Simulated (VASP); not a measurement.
Here is the system:

```
TiSe2
1.0
    1.77740    -3.07854     0.00000
    1.77740     3.07854     0.00000
    0.00000     0.00000     6.27710
Ti Se
1 2
Cartesian
  0.00000   0.00000   0.00000
  1.77740   1.02618   1.52443
  1.77740  -1.02618   4.75267
```

All values below come from r2SCAN meta-GGA, VASP's PBE PAW potentials (set 64) (plane waves; VASP). Settings: 400 eV cut-off, 11×11×6 Γ-centred mesh, tetrahedra with Blöchl corrections, potentials Ti_sv Se.

Give the energies of bands 7 to 15 at the high-symmetry points, in eV from the Fermi level.

```
band      Γ      M      K      A      L      H
----  -----  -----  -----  -----  -----  -----
7     -5.37  -5.37  -4.42  -4.17  -5.43  -4.41
8     -2.66  -4.12  -4.19  -2.63  -4.63  -4.41
9     -2.66  -2.96  -4.19  -2.63  -2.96  -4.12
10    -0.36  -2.70  -2.75  -2.52  -2.78  -3.18
11     0.23  -2.66  -2.75   0.10  -1.62  -2.42
12     0.23  -1.56  -2.71   0.10  -1.33  -2.42
13     0.40   0.10   1.10   0.40  -0.10   1.11
14     0.40   1.31   1.57   0.40   1.30   1.32
15     0.73   1.73   1.57   1.23   1.70   1.32
```

It has no gap at this level: it comes out as a metal or semimetal.

The compound is TiSe2 in the 1T layered structure. It was relaxed first, which changed the volume by +5 %.
